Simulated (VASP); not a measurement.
Data:

```xyz
71
Lattice="9.6498 0.0000 0.0000 0.0000 9.6498 0.0000 0.0000 0.0000 9.7143" Properties=species:S:1:pos:R:3 pbc="T T T"
Sn     0.0000     0.0000     0.0000
Sn     2.4125     2.4125     1.6191
Sn     0.0000     0.0000     3.2381
Sn     2.4125     2.4125     4.8572
Sn     0.0000     0.0000     6.4762
Sn     2.4125     2.4125     8.0953
Sn     0.0000     4.8249     0.0000
Sn     2.4125     7.2374     1.6191
Sn     0.0000     4.8249     3.2381
Sn     2.3980     7.1980     4.8452
Sn     0.0000     4.8249     6.4762
Sn     2.4125     7.2374     8.0953
Sn     4.8249     0.0000     0.0000
Sn     7.2374     2.4125     1.6191
Sn     4.8249     0.0000     3.2381
Sn     7.2374     2.4125     4.8572
Sn     4.8249     0.0000     6.4762
Sn     7.2374     2.4125     8.0953
Sn     4.8249     4.8249     0.0000
Sn     7.2374     7.2374     1.6191
Sn     4.8135     4.7862     3.2115
Sn     7.2374     7.2374     4.8572
Sn     4.7883     4.8367     6.4789
Sn     7.2374     7.2374     8.0953
O      1.4812     1.4812     0.0000
O      3.8937     0.9312     1.6191
O      0.9312     3.8937     1.6191
O      3.3437     3.3437     0.0000
O      1.4812     1.4812     3.2381
O      3.8937     0.9312     4.8572
O      0.9312     3.8937     4.8572
O      3.3007     3.3657     3.2404
O      1.4812     1.4812     6.4762
O      3.8937     0.9312     8.0953
O      0.9312     3.8937     8.0953
O      3.3464     3.3057     6.4382
O      1.4812     6.3062     0.0000
O      3.8474     5.7594     1.6388
O      0.9312     8.7186     1.6191
O      3.3437     8.1686     0.0000
O      1.5205     6.3420     3.2006
O      0.9312     8.7186     4.8572
O      3.3227     8.2037     3.1945
O      1.5094     6.3230     6.4828
O      3.8596     5.7134     8.0568
O      0.9312     8.7186     8.0953
O      3.3289     8.1285     6.5251
O      6.3062     1.4812     0.0000
O      8.7186     0.9312     1.6191
O      5.7561     3.8937     1.6191
O      8.1686     3.3437     0.0000
O      6.3062     1.4812     3.2381
O      8.7186     0.9312     4.8572
O      5.7674     3.8472     4.8174
O      8.1686     3.3437     3.2381
O      6.3062     1.4812     6.4762
O      8.7186     0.9312     8.0953
O      5.7561     3.8937     8.0953
O      8.1686     3.3437     6.4762
O      6.3062     6.3062     0.0000
O      8.7186     5.7561     1.6191
O      5.7561     8.7186     1.6191
O      8.1686     8.1686     0.0000
O      6.3373     6.2799     3.2503
O      8.7186     5.7561     4.8572
O      5.7561     8.7186     4.8572
O      8.1686     8.1686     3.2381
O      6.2840     6.3371     6.5128
O      8.7186     5.7561     8.0953
O      5.7561     8.7186     8.0953
O      8.1686     8.1686     6.4762
```
Cell charge -1.

Method: PBE GGA, VASP's PBE PAW potentials (set 64) (plane waves; VASP 6.6.1). Run with PREC = Normal, LREAL = Auto, ISYM = 0, NELECT = 379.0, EDIFF = 1E-5, 400 eV cut-off, 1×1×1 Γ-centred mesh, Gaussian smearing of 0.050 eV, potentials Sn O. Starting moments (MAGMOM): 71*0.0423. The cell's moment is fixed (NUPDOWN = 3). This holds the defect in an excited high-spin state: the highest filled spin-up level (6.15 eV) ends above the lowest empty spin-down level (3.95 eV). The relaxed positions and energies are those of this state, not of the ground state.

At this cut-off the stress carries a Pulay error, which pulls relaxed volumes low. The cell is charged, with a uniform compensating background. The supercell is sampled at Γ alone, which is coarse: total energies, pressure and levels can be off, energies of defects by several tenths of an eV.

Question: The ions are relaxed. Give the cell that the relaxation ends in.

Answer: 
```xyz
71
Lattice="9.6498 0.0000 0.0000 0.0000 9.6498 0.0000 0.0000 0.0000 9.7143" Properties=species:S:1:pos:R:3 pbc="T T T"
Sn     0.0015     9.6452     9.7128
Sn     2.4049     2.4151     1.6132
Sn     0.0038     9.6429     3.2295
Sn     2.3982     2.3958     4.8564
Sn     0.0023     9.6438     6.4812
Sn     2.4034     2.4137     8.0987
Sn     9.6396     4.8245     9.7136
Sn     2.4122     7.2365     1.6093
Sn     9.6430     4.8202     3.2314
Sn     2.3915     7.2542     4.8553
Sn     9.6433     4.8202     6.4792
Sn     2.4116     7.2361     8.1030
Sn     4.8227     0.0075     9.7128
Sn     7.2462     2.4002     1.6137
Sn     4.8265     0.0026     3.2320
Sn     7.2618     2.3845     4.8549
Sn     4.8267     0.0026     6.4795
Sn     7.2453     2.4016     8.0960
Sn     4.8267     4.8205     9.7133
Sn     7.2315     7.2423     1.6129
Sn     4.8620     4.7836     3.2103
Sn     7.2486     7.2472     4.8556
Sn     4.8589     4.7876     6.5007
Sn     7.2331     7.2427     8.0982
O      1.4790     1.4714     9.7135
O      3.9058     0.9679     1.6153
O      0.9172     3.8720     1.6122
O      3.3437     3.3540     9.7130
O      1.4765     1.4775     3.2316
O      3.8874     0.9357     4.8556
O      0.9376     3.8920     4.8553
O      3.3297     3.3639     3.2507
O      1.4743     1.4775     6.4797
O      3.9019     0.9640     8.0959
O      0.9166     3.8719     8.0995
O      3.3298     3.3599     6.4635
O      1.4742     6.2943     9.7142
O      3.8975     5.7489     1.6180
O      0.9317     8.7141     1.6124
O      3.3546     8.1718     9.7132
O      1.4395     6.2968     3.1787
O      0.9224     8.7249     4.8556
O      3.3488     8.2082     3.1795
O      1.4404     6.2970     6.5321
O      3.8963     5.7494     8.0992
O      0.9328     8.7152     8.0983
O      3.3525     8.2030     6.5316
O      6.3052     1.4752     9.7117
O      8.7169     0.9302     1.6197
O      5.7685     3.8769     1.6067
O      8.1709     3.3419     9.7124
O      6.3056     1.4737     3.2380
O      8.7239     0.9232     4.8546
O      5.7714     3.8734     4.8543
O      8.1702     3.3424     3.2378
O      6.3051     1.4750     6.4716
O      8.7157     0.9305     8.0915
O      5.7679     3.8782     8.1037
O      8.1712     3.3419     6.4715
O      6.2921     6.3036     9.7127
O      8.6776     5.7409     1.6152
O      5.7740     8.7293     1.6117
O      8.1753     8.1679     9.7129
O      6.2798     6.3176     3.2498
O      8.7089     5.7581     4.8552
O      5.7532     8.7075     4.8553
O      8.1675     8.1706     3.2318
O      6.2863     6.3159     6.4625
O      8.6808     5.7425     8.0965
O      5.7766     8.7311     8.0993
O      8.1686     8.1716     6.4785
```
Cell charge -1. The cell ends with 3.00 μB, on the first 30 sites 0.04 0.03 0.03 0.03 0.03 0.03 0.03 0.04 0.04 0.37 0.04 0.04 0.03 0.03 0.04 0.06 0.04 0.03 0.03 0.03 0.17 0.03 0.18 0.03 0.01 0.01 0.01 0.01 0.01 0.01 μB.

Question: How much energy does the relaxation gain?

Answer: The energy (σ→0) changes by -6.6 meV/atom, in 20 ionic steps.

| step | E(σ→0) (eV) | max force (eV/Å) | pressure (GPa) | volume (Å³) |
|---|---|---|---|---|
| 1 | -434.7526 | 1.974 | -0.07 | 904.59 |
| 2 | -435.0663 | 1.068 | -0.30 | 904.59 |
| 3 | -435.1218 | 0.575 | -0.31 | 904.59 |
| 4 | -435.1741 | 0.376 | -0.34 | 904.59 |
| 5 | -435.1776 | 0.195 | -0.34 | 904.59 |
| 6 | -435.1978 | 0.135 | -0.32 | 904.59 |
| 7 | -435.1991 | 0.172 | -0.30 | 904.59 |
| 8 | -435.2090 | 0.093 | -0.26 | 904.59 |
| 9 | -435.2091 | 0.115 | -0.26 | 904.59 |
| 10 | -435.2145 | 0.076 | -0.23 | 904.59 |
| 11 | -435.2146 | 0.085 | -0.23 | 904.59 |
| 12 | -435.2178 | 0.047 | -0.24 | 904.59 |
| 13 | -435.2179 | 0.060 | -0.24 | 904.59 |
| 14 | -435.2196 | 0.038 | -0.25 | 904.59 |
| 15 | -435.2197 | 0.045 | -0.25 | 904.59 |
| 16 | -435.2206 | 0.038 | -0.26 | 904.59 |
| 17 | -435.2207 | 0.047 | -0.26 | 904.59 |
| 18 | -435.2213 | 0.039 | -0.26 | 904.59 |
| 19 | -435.2213 | 0.034 | -0.26 | 904.59 |
| 20 | -435.2217 | 0.022 | -0.26 | 904.59 |

The cell is a supercell with a defect, built from SnO2 (rutile): vac_O, charge -1.
